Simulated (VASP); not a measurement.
Method: PBEsol GGA, VASP's PBE PAW potentials (set 64) (plane waves; VASP 6.6.1). For the alloy's cell: Numerical set-up: 400 eV cut-off, 4×4×8 Γ-centred mesh, tetrahedra with Blöchl corrections, potentials In_d P Ga_d.

| end member | E (eV/atom) | V (Å³/atom) | gap (eV) |
|---|---|---|---|
| GaP (zinc blende) | -4.9607 | 20.04 | 1.45 |
| InP (zinc blende) | -4.5780 | 25.38 | 0.57 |

An ordered cell with a fraction 0.50 of the second end member relaxes to

```cif
data_Ga2In2P4
_chemical_formula_sum 'In2 P4 Ga2'
_space_group_name_H-M_alt 'P 1'
_space_group_IT_number 1
_cell_length_a 8.01561
_cell_length_b 7.99600
_cell_length_c 4.00044
_cell_angle_alpha 59.980
_cell_angle_beta 60.061
_cell_angle_gamma 60.108
loop_
_space_group_symop_operation_xyz
  'x, y, z'
loop_
_atom_site_label
_atom_site_type_symbol
_atom_site_fract_x
_atom_site_fract_y
_atom_site_fract_z
_atom_site_occupancy
In1 In 0.99805 0.00070 0.00125 1
In2 In 0.99805 0.50070 0.00125 1
P1 P 0.14183 0.11938 0.23880 1
P2 P 0.14183 0.61938 0.23880 1
P3 P 0.61021 0.12990 0.25989 1
P4 P 0.61021 0.62990 0.25989 1
Ga1 Ga 0.49991 0.00003 0.00006 1
Ga2 Ga 0.49991 0.50003 0.00006 1
```

Unless said otherwise, spin-orbit coupling is left out, though it shifts the bands of the heavy elements here.

Problem. Estimate the mixing energy, the deviation from a linear volume and the gap.

Solution. Its energy is -4.7320 eV/atom, so the mixing energy is 37 meV/atom. The volume of 22.69 Å³/atom lies -0.1 % from the linear mean. The cell is gapped, 0.66 eV.
